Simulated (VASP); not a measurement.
VASP runs on MnAs (NiAs type) share one base input (PBE GGA, plane waves, VASP's PBE PAW potentials (set 64)) and change the settings named in each case.

**KPOINTS**
```
Automatic mesh
0
Gamma
9 9 5
0 0 0
```

POSCAR:
```
MnAs
1
    1.8600000000    -3.2216140000     0.0000000000
    1.8600000000     3.2216140000     0.0000000000
    0.0000000000     0.0000000000     5.7000000000
Mn As
2 2
Direct
  0.0000000000   0.0000000000   0.5000000000
  0.0000000000   0.0000000000   0.0000000000
  0.3333330000   0.6666670000   0.2500000000
  0.6666670000   0.3333330000   0.7500000000
```

**INCAR**
```
LASPH = .True.   ! aspherical one-centre terms
ISMEAR = 1
ALGO = Normal
LORBIT = 10
PREC = Accurate
ENCUT = 400
LMAXMIX = 4
GGA = PE   ! PBE
ISPIN = 2
SYSTEM = MnAs
LWAVE = .False.
SIGMA = 0.1   ! width (eV)
EDIFF = 1E-6
NELM = 100   ! most electronic steps
ISIF = 2   ! forces and stress, cell fixed
LREAL = .False.   ! projection in real space or not
MAGMOM = 2*3.6 2*0.0
LCHARG = .False.
```

POTCAR, in this order: Mn_pv As (PBE.64 set). Program: vasp_std.

```json
[
 {"change": "base run", "E(σ→0) (eV/atom)": "-7.0520", "pressure (GPa)": "-4.58", "moment (μB)": "6.27", "−TS (eV)": "0.0006"},
 {"change": "GGA removed, LMIXTAU = .TRUE., METAGGA = SCAN", "E(σ→0) (eV/atom)": "-19.7771", "pressure (GPa)": "-0.59", "moment (μB)": "7.26", "−TS (eV)": "0.0009"},
 {"change": "GGA removed, LMIXTAU = .TRUE., METAGGA = TPSS", "E(σ→0) (eV/atom)": "-14.8364", "pressure (GPa)": "-6.22", "moment (μB)": "6.42", "−TS (eV)": "-0.0011"},
 {"change": "AGGAC = 0.0, GGA = BO, LUSE_VDW = .TRUE., PARAM1 = 0.1833333333, PARAM2 = 0.22", "E(σ→0) (eV/atom)": "-4.5273", "pressure (GPa)": "-5.25", "moment (μB)": "6.07", "−TS (eV)": "-0.0004"},
 {"change": "IVDW = 13", "E(σ→0) (eV/atom)": "-7.4482", "pressure (GPa)": "-8.05", "moment (μB)": "6.27", "−TS (eV)": "0.0006"},
 {"change": "IVDW = 12", "E(σ→0) (eV/atom)": "-7.4205", "pressure (GPa)": "-8.12", "moment (μB)": "6.27", "−TS (eV)": "0.0006"},
 {"change": "IVDW = 11", "E(σ→0) (eV/atom)": "-7.3069", "pressure (GPa)": "-7.01", "moment (μB)": "6.27", "−TS (eV)": "0.0006"}
]
```
 Energies of different potentials or functionals have different zeros. The moments were started parallel, and other spin orders were not tried in this run.

Left out are runs that ran out of time, are held back, or changed the cell or the kind of run, fixed moments of cells without a moment, rows past the twelfth, gaps on odd meshes, pressures of charged cells and columns that move by less than the noise.

The compound is MnAs in the NiAs type structure. The cell was not relaxed at this level.
